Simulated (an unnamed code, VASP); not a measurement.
# InH in two plane-wave programs, part 2 of 2

Wanted: the spread between two codes on one cell, functional and k mesh. The cell is generated by rule, not measured, and may not be a known phase. The cell is taken from a series of runs on this material, whose earlier steps may have relaxed, scaled, displaced or heated it; both programs get it as it stands.

VASP 6.6.1 and the unnamed code.

So far: Starting point; VASP: zone-centre phonons, PBEsol.

The structure was built from a prototype and need not be the compound's stable phase.

**3. The unnamed code: zone-centre phonons, PBEsol**

Level of this step: the unnamed code beside VASP: Kohn-Sham DFT, plane waves, PBEsol (unnamed code).

The unnamed code runs on its default PAW (the set named soft_2) files.

The same cell, functional, mesh and smearing now go to the unnamed code, which takes its cutoff from its data sets.

Contents of input.yaml:

```yaml
crystal:
  lattice:
    - [0.0, 2.5418058941, 2.5418058941]
    - [2.5418058941, 0.0, 2.5418058941]
    - [2.5418058941, 2.5418058941, 0.0]
  atoms:
    - { symbol: In, position: [0.0, 0.0, 0.0] }
    - { symbol: H, position: [0.25, 0.25, 0.25] }
kpoints:
  mp_grid: { grid: [12, 12, 12] }
hamiltonian:
  xc: pbesol
scf:
  occupations: { method: methfessel_paxton, width: 0.15 }
output:
  eigenvalues: true
phonons:
  method: dfpt
  qmesh: [4, 4, 4]
  temperatures: { t_max: 1000, t_step: 50 }
  qpath:
    path:
      - [[0.0, 0.0, 0.0], [-0.5, -0.5, 0.0], [-0.375, -0.375, 0.25]]
      - [[-0.375, 0.0, 0.375], [0.0, 0.0, 0.0], [0.0, 0.0, 0.5], [-0.5, -0.25, 0.25], [-0.5, -0.5, 0.0]]
    npoints: 10
```

On the command line:

```
dft run input.yaml --threads 4 --pin off --max-ram 7168MiB --backend cpu --events-out ev --progress --plain --runs-dir out
```

Numbers of over 12 decimals in the logs are rounded to 6 here.

What it wrote:

```text
Warning: phonons: the dynamical matrix that this run interpolates holds no multipole term above the dipole-dipole one, and a site of this crystal is no centre of inversion, so its interpolated transverse optical and acoustic branches and sound speeds can stay off near Gamma, and the density of states and the thermodynamics with them. What a run solves at a wave vector of phonons.qpoints, Gamma apart, where the deck admits one, is free of this, and under fd what a larger phonons.supercell samples
Engine: dft, aarch64-unknown-linux-gnu
Pseudopotentials: kind: paw
Pseudopotential: In, paw, valence charge 13, recommended cutoff 420 eV (normal), In.paw
Pseudopotential: H, paw, valence charge 1, recommended cutoff 420 eV (normal), H.paw
Functional definition: PBEsol
  exchange = pbesol_x
  correlation = pbesol_c
Crystal: 2 atoms, lattice volume = 32.844 Å³
Basis set: ecut = 420 eV, 645 PW (Γ), exchange–correlation on 50×50×50 points (8 copies of the dense FFT grid, shifted against one another)
Bands: 11, of which v1, the nominal top of the filled ones, is band 7 counted from 1 (6 counted from 0)
Symmetry: 24 space group operations
k-points: 72 of 1728 (time reversal used)
Non-local potential: In, projectors of the file, l = 0: 2, l = 1: 2, l = 2: 2, l = 3: 2
Non-local potential: H, projectors of the file, l = 0: 2, l = 1: 1
PAW form: soft (Blöchl's): semilocal exchange-correlation on the pseudo side does not see the compensation charge
PAW frozen core: In, regenerated for the run's functional, and the local potential with it (the file was generated under x = pbe(κ = 0.804, μ = 0.219515), c = pbe(β = 0.066725))
PAW one-centre angular grid: In, 590 points (default); XC on 64 Gauss nodes
PAW one-centre angular grid: H, 110 points (default); XC on 64 Gauss nodes
Initial density: superposition of atomic densities (neutral atoms: chi_scale 0, normalization atom), corrected by the library's trained network
Initial wavefunctions: pseudopotential atomic-orbital guess
Functional: x = pbesol(κ = 0.804, μ = 0.123457), c = pbesol(β = 0.046)
SCF iter   1: F=—  HF=-5540.187460 eV  |F-HF|=—  |Δ(HF+E_count)|=         —  Δρ=8.97e-3  dr2=2.86e-2  ethr=1.77e-3  ⟨swp⟩=4.9  Hψ=4642  notcnv=0
preconditioner: auto → none  [metal: Δε(μ)=0.020 eV  Ē_g=17.059 eV  σ=0.150 eV  W_gap=0.11  n_scr=8 (ndim 8)  ℏωp=24.2 eV  f_vac=0.000  D(μ)=1.03/eV (n_scr^D=8)  sad-step TF]
SCF iter   2: F=—  HF=-5540.179271 eV  |F-HF|=—  |Δ(HF+E_count)|=   8.19e-3  S|Δr|=    0.00e0  Δρ=4.62e-3  dr2=9.11e-3  ethr=2.05e-4  ⟨swp⟩=1.0  Hψ=1370  notcnv=0
SCF iter   3: F=—  HF=-5540.176156 eV  |F-HF|=—  |Δ(HF+E_count)|=   3.12e-3  S|Δr|=    0.00e0  Δρ=5.79e-4  dr2=5.63e-5  ethr=6.51e-5  ⟨swp⟩=1.9  Hψ=887  notcnv=0
SCF iter   4: F=—  HF=-5540.176168 eV  |F-HF|=—  |Δ(HF+E_count)|=   1.24e-5  S|Δr|=    0.00e0  Δρ=5.07e-5  dr2=7.59e-7  ethr=4.02e-7  ⟨swp⟩=2.4  Hψ=1305  notcnv=0
SCF iter   5: F=—  HF=-5540.176165 eV  |F-HF|=—  |Δ(HF+E_count)|=   3.20e-6  S|Δr|=    0.00e0  Δρ=2.09e-5  dr2=7.57e-8  ethr=5.42e-9  ⟨swp⟩=2.0  Hψ=1280  notcnv=0
SCF iter   6: F=—  HF=-5540.176165 eV  |F-HF|=—  |Δ(HF+E_count)|=   2.14e-8  S|Δr|=    0.00e0  Δρ=9.09e-6  dr2=1.88e-8  ethr=5.40e-10  ⟨swp⟩=2.0  Hψ=1280  notcnv=0
SCF iter   7: F=—  HF=-5540.176165 eV  |F-HF|=—  |Δ(HF+E_count)|=   6.14e-9  S|Δr|=    0.00e0  Δρ=4.23e-6  dr2=4.88e-9  ethr=1.34e-10  ⟨swp⟩=2.0  Hψ=1164  notcnv=0
SCF iter   8: F=—  HF=-5540.176165 eV  |F-HF|=—  |Δ(HF+E_count)|=   2.23e-9  S|Δr|=    0.00e0  Δρ=1.05e-6  dr2=3.03e-10  ethr=3.48e-11  ⟨swp⟩=2.2  Hψ=1229  notcnv=0
SCF iter   9: F=-5540.176165 eV  HF=-5540.176165 eV  |F-HF|=8.19e-12  |Δ(HF+E_count)|=  1.41e-10  S|Δr|=    0.00e0  Δρ=1.34e-7  dr2=4.86e-12  ethr=1.00e-12  ⟨swp⟩=5.1  Hψ=3676  notcnv=0
SCF 1 converged in 9 iterations: F = -5540.176165 eV  dr2 = 4.86e-12
  greatest PAW one-centre occupation: 0.982 electrons in one spin orbital (limit 2), on the In atom at site 0 (counted from 0), in its partial waves of l = 2
Initial density: read from a saved state, or passed on in memory by an earlier SCF of this step, an earlier step, the calling program or the single point that the run made first
iter 1 solved again at ethr=1.37e-7 eV; its pass at ethr=3.10e-3 eV (dr2=1.91e-5 eV) is discarded
SCF iter   1: F=—  HF=-5540.176165 eV  |F-HF|=—  |Δ(HF+E_count)|=         —  Δρ=1.11e-6  dr2=2.05e-10  ethr=1.37e-7  ⟨swp⟩=2.8  Hψ=6495  notcnv=0
eigensolver tolerance schedule: the retry pair's looser diagonalisation over-reported the residual by 93369.80 of it (diagonalisation noise at an unbounded share of the residual, at the tolerance the schedule requests for it); recorded, not acted on — ethr = c·dr2/N_el stays at c = 1.0e-1
preconditioner: auto → none  [metal: Δε(μ)=0.029 eV  Ē_g=17.122 eV  σ=0.150 eV  W_gap=0.16  n_scr=8 (ndim 8)  ℏωp=24.2 eV  f_vac=0.000  D(μ)=1.05/eV (n_scr^D=8)]
SCF iter   2: F=—  HF=-5540.176165 eV  |F-HF|=—  |Δ(HF+E_count)|=   3.98e-7  S|Δr|=    0.00e0  Δρ=1.17e-6  dr2=2.86e-10  ethr=1.46e-12  ⟨swp⟩=3.1  Hψ=1799  notcnv=0
SCF iter   3: F=—  HF=-5540.176165 eV  |F-HF|=—  |Δ(HF+E_count)|=  1.21e-10  S|Δr|=    0.00e0  Δρ=6.10e-7  dr2=6.95e-11  ethr=1.46e-12  ⟨swp⟩=2.8  Hψ=1421  notcnv=0
[...]
NSCF: frozen V_eff on 163 k-points
DFPT response loops at q = (0, 0, 0) (fractional): preconditioner auto → Kerker (q_TF=auto, 2.367 Å⁻¹) (partly filled bands, converged f_vac=0.000); β = 1.00, the filter's whole step (`scf.mixing.beta` (0.50) is not read by the response loops under this deck's `scf.mixing.preconditioner`; to damp them name `kerker` or `kerker_dos`, under which they read `scf.mixing.beta`, and type it under 1.00, their step now; both keys bind the ground state too); Broyden in place of MSR1
NSCF: frozen V_eff on 1872 k-points
DFPT response loops at q = (0, 0, 0.25) (fractional): mixed as the last ones told, above
NSCF: frozen V_eff on 952 k-points
DFPT response loops at q = (0, 0, -0.5) (fractional): mixed as the last ones told, above
NSCF: frozen V_eff on 1020 k-points
DFPT response loops at q = (0, 0.25, 0.25) (fractional): mixed as the last ones told, above
NSCF: frozen V_eff on 3456 k-points
DFPT response loops at q = (0, 0.25, -0.5) (fractional): mixed as the last ones told, above
NSCF: frozen V_eff on 1872 k-points
DFPT response loops at q = (0, 0.25, -0.25) (fractional): mixed as the last ones told, above
NSCF: frozen V_eff on 560 k-points
DFPT response loops at q = (0, -0.5, -0.5) (fractional): mixed as the last ones told, above
NSCF: frozen V_eff on 1020 k-points
DFPT response loops at q = (0.25, -0.5, -0.25) (fractional): mixed as the last ones told, above
SCF converged after 9 iterations
Stability not checked: this state was not tested for a lower state beside it, because cold or Methfessel-Paxton smearing, or corrected tetrahedra, fill the levels in a way that the test cannot read (fill_not_monotonic; see scf.lower_state_search)
Free energy (F): -5540.176165 eV
Harris-Foulkes:  -5540.176165 eV  (|F-HF|=8.19e-12)
Internal energy: -5540.174522 eV  (E = F + TS)
E sigma→0 (E₀):  -5540.175754 eV
Entropy (-TS):   -0.001643 eV (-0.821 meV/atom)
Fermi energy:    8.131006 eV
--- Per-component energies (eV) ---
  E_band       = -49.976577
  E_kinetic    = 253.840175
  E_local      = -1188.653042  (includes V_loc(G=0)·N_el)
  E_nonlocal   = 368.850782
  E_hartree    = 462.962775
  E_xc         = -222.462866
  E_vxc        = -111.343120  (∫ρ·V_xc dr)
  E_paw        = -4081.530304  (= ΣΔE_a)
  E_vpaw       = -298.595837  (= ΣTr[D̂ρ^β])
  E_aug_tail   = -0.001001  (compensation charges beyond the density's cutoff)
  E_ewald      = -1133.416943
  E_core_change = 0.235902  (= ΣΔE_core)
  E_smearing   = -0.001643  (= −TS)
  E_closure    = 0.000000  (closes the sum)
  Σ components = -5540.176165   (vs F -5540.176165, Δ=0.00e0)
--- Band table (eV; the first three rows and the last of 72) ---
  k-point 0: bands = [... 3 lower, -6.4097, -6.4097, -2.0225, 10.9981, 16.1231, 16.1231, 16.1231, 18.8367]
  k-point 1: bands = [... 3 lower, -6.4102, -6.4102, -1.8996, 10.7914, 14.8528, 15.8517, 15.8517, 19.2289]
  k-point 2: bands = [... 3 lower, -6.4072, -6.4072, -1.5301, 9.9493, 13.3851, 15.3244, 15.3244, 19.8361]
  k-point 71: bands = [... 3 lower, -6.3787, -6.3098, 3.2781, 5.2084, 7.5889, 8.7532, 16.1811, 18.9257]
--- Phonons (Γ-DFPT): 2 representative perturbations + reference (Σ response iterations 6) ---
  ASR residual: 3.682e-5 → 0.000e0 eV/Å²; symmetrization residual: 1.469e-7 eV/Å²
  ASR residual per site (eV/Å²): 3.68e-5 8.54e-6
  Γ frequencies (cm⁻¹): 0.00 0.00 0.00 273.33 273.33 273.33
--- Phonons (arbitrary-q DFPT): 8 irreducible q on the 4×4×4 mesh ---
  q = [0.0000, 0.0000, 0.0000] (star 1, of the zone-centre solve; hermiticity 1.07e-6, symmetrization 4.64e-11): -0.00 -0.00 -0.00 273.33 273.33 273.33
  q = [0.0000, 0.0000, 0.2500] (star 8, 2 solved perturbations on 936 of 1728 k-point pairs; hermiticity 6.82e-7, symmetrization 8.36e-12): -205.66 -52.43 -52.43 104.93 201.61 201.61
  q = [0.0000, 0.0000, -0.5000] (star 4, 2 solved perturbations on 476 of 1728 k-point pairs; hermiticity 1.21e-7, symmetrization 1.81e-12): -828.85 -71.59 -71.59 101.83 208.13 208.13
  q = [0.0000, 0.2500, 0.2500] (star 6, 4 solved perturbations in 1608 linear systems a pass and spin channel, the states on 510 of 1728 k-point pairs; hermiticity 2.14e-7, symmetrization 1.40e-12): -99.92 -99.92 67.85 186.56 186.56 206.57
  q = [0.0000, 0.2500, -0.5000] (star 24, 4 solved perturbations in 5328 linear systems a pass and spin channel, the states on 1728 of 1728 k-point pairs; hermiticity 2.27e-7, symmetrization 5.74e-13): -641.94 -226.92 -9.93 90.53 108.71 245.03
  q = [0.0000, 0.2500, -0.2500] (star 12, 4 solved perturbations in 2892 linear systems a pass and spin channel, the states on 936 of 1728 k-point pairs; hermiticity 3.95e-7, symmetrization 2.41e-12): -470.08 -55.24 25.78 77.07 245.80 246.91
  q = [0.0000, -0.5000, -0.5000] (star 3, 4 solved perturbations in 886 linear systems a pass and spin channel, the states on 280 of 1728 k-point pairs; hermiticity 2.10e-7, symmetrization 7.89e-13): -828.85 -329.97 -329.97 81.95 109.61 109.61
  q = [0.2500, -0.5000, -0.2500] (star 6, 4 solved perturbations in 1544 linear systems a pass and spin channel, the states on 510 of 1728 k-point pairs; hermiticity 1.49e-7, symmetrization 7.92e-13): -559.33 -382.51 -51.70 90.29 93.73 112.95
  sum rule: each row above includes the acoustic sum rule's correction from the zone centre's row sums; it moved no ω² by more than (1.52 cm⁻¹)²
  mesh force constants: q→R imaginary residual 2.16e-18; ASR residual 3.682e-5 → 0.000e0 eV/Å²; symmetrization residual 3.331e-16 eV/Å²
  interpolated dispersion: 62 rows × 6 modes
  density of states and harmonic sums: on the 24×24×24 q-mesh, interpolated from the force constants of a 4×4×4 supercell (no non-analytic term)
  largest difference from the sums on the solved wave vectors: F 3.55e-2 eV, S 4.15e-5 and C_V 1.37e-5 eV/K
  zero-point energy: 0.029853 eV/cell   skipped modes (ω ≤ 0): 1093, of them read as no rigid motion or as one in doubt: 1090 (2.649e0 modes/cell left out, lowest -828.85 cm⁻¹)   left out of the sums: 4.42e-1 of the cell's modes: C_V's classical limit lies that fraction below 3 k_B per atom; for a crystal, a wire or a layer, F and S can be off by more, and a phonons.interpolated_qmesh denser along its periods is the remedy for the sampling
```

The job ended after 4.7 min (4 threads of Arm Neoverse N1, shared host).

The column dr2 measures how far the density is from self-consistency, as an energy; F and HF (Harris–Foulkes) agree once it is small.

**4. Side by side**

Known differences besides the potentials themselves: VASP's run holds the zone centre alone; the cutoff is 420 eV in the unnamed code and 500 eV in VASP; the unnamed code makes its cores anew for this functional, VASP keeps those of its PBE data sets. Total energies have different zeros and are not compared.

The two programs side by side:

```tsv
quantity	unnamed code	VASP	difference
optical mode 1 to 3 (cm⁻¹)	273.3	273.3	+0.02 %
```

Modes are paired by rising frequency, not by their patterns, so a pair may set unlike modes beside each other; they are those without the splitting of longitudinal modes.

**5. Results**

```json
{
  "r.m.s. difference of the optical zone-centre modes, each program's sorted by frequency (zone-centre phonons, PBEsol)": "0.062 cm⁻¹"
}
```

The r.m.s. difference of the optical zone-centre modes, each program's sorted by frequency is 0.062 cm⁻¹ (zone-centre phonons, PBEsol). Such differences can come from data sets, numerical settings and the points named under the comparisons, not from the functional's error against experiment.

[Lines on the potential files, build, host, timing and source positions are cut from VASP's logs without a mark.]

[Logs are printed without paths, hosts, clocks, repeated set-up lines and the standing remarks that a program may print on its own settings, such as how far it seeks lower states.]

[Hosts, paths, dates, database ids (printed as entryN), source tags and the programs' standing remarks are cut or masked in the printed files.]

[VASP runs that did not converge can be left out without a line of their own.]
